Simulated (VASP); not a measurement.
# SiH₃Cl: harmonic vibrations of a molecule

SiH₃Cl, molecule in box, 5 atoms in the cell. PBE, harmonic vibrations; PAW potentials Si, Cl, H (PBE set).

## Input

INCAR.step1:
```
SYSTEM = SiH3Cl
PREC = Accurate ; ENCUT = 400
EDIFF = 1E-8 ; ISMEAR = 0
SIGMA = 0.01 ; ISYM = 0
LREAL = .False. ; LASPH = .True.
NELM = 100 ; ALGO = Normal
LWAVE = .False. ; LCHARG = .False.
IBRION = 2 ; NSW = 60
ISIF = 2 ; EDIFFG = -0.002
POTIM = 0.5
```

INCAR.step2, as INCAR.step1 but for:
```
- IBRION = 2
- NSW = 60
- ISIF = 2
- EDIFFG = -0.002
- POTIM = 0.5
+ IBRION = 5
+ NFREE = 4
+ POTIM = 0.015
+ NSW = 1
```

KPOINTS:
```
k-points
0
Gamma
  1 1 1
```

POSCAR.step1:
```
SiH3Cl
1.0
   12.0000000000      0.0000000000      0.0000000000
    0.0000000000     12.0000000000      0.0000000000
    0.0000000000      0.0000000000     12.0000000000
Si Cl H
1 1 3
Direct
    0.4547750000      0.4653958300      0.5100833300
    0.6173000000      0.4210541700      0.5401500000
    0.3848666700      0.4231541700      0.6025833300
    0.4195500000      0.4150375000      0.4030833300
    0.4482083300      0.5884625000      0.5039333300
```

Commands (each step's output is kept before the next begins):
```
cat potpaw_PBE.64/Si/POTCAR potpaw_PBE.64/Cl/POTCAR potpaw_PBE.64/H/POTCAR > POTCAR
cp INCAR.step1 INCAR
cp POSCAR.step1 POSCAR
mpirun -np 4 vasp_gam > vasp.out
cp CONTCAR POSCAR
cp INCAR.step2 INCAR
mpirun -np 4 vasp_gam > vasp.out
```

## Result

- Vibrations (cm⁻¹; a negative value is imaginary): 2204, 2204, 2193, 923, 923, 916, 638, 638, 525
- Zero-point energy (eV): 0.692
- Translations and rotations, which should read zero (cm⁻¹): -9, -7, -1, 2, 4, 31
- Vibrational entropy at 298 K (meV/K): 0.076
- Displaced cells: 60
- Ionic steps, all stages: 66
- Electronic steps, all stages: 1288

VASP 6.6.1 took 1065 s on 4 cores (Intel Xeon 6975P-C (Granite Rapids)), a shared host.
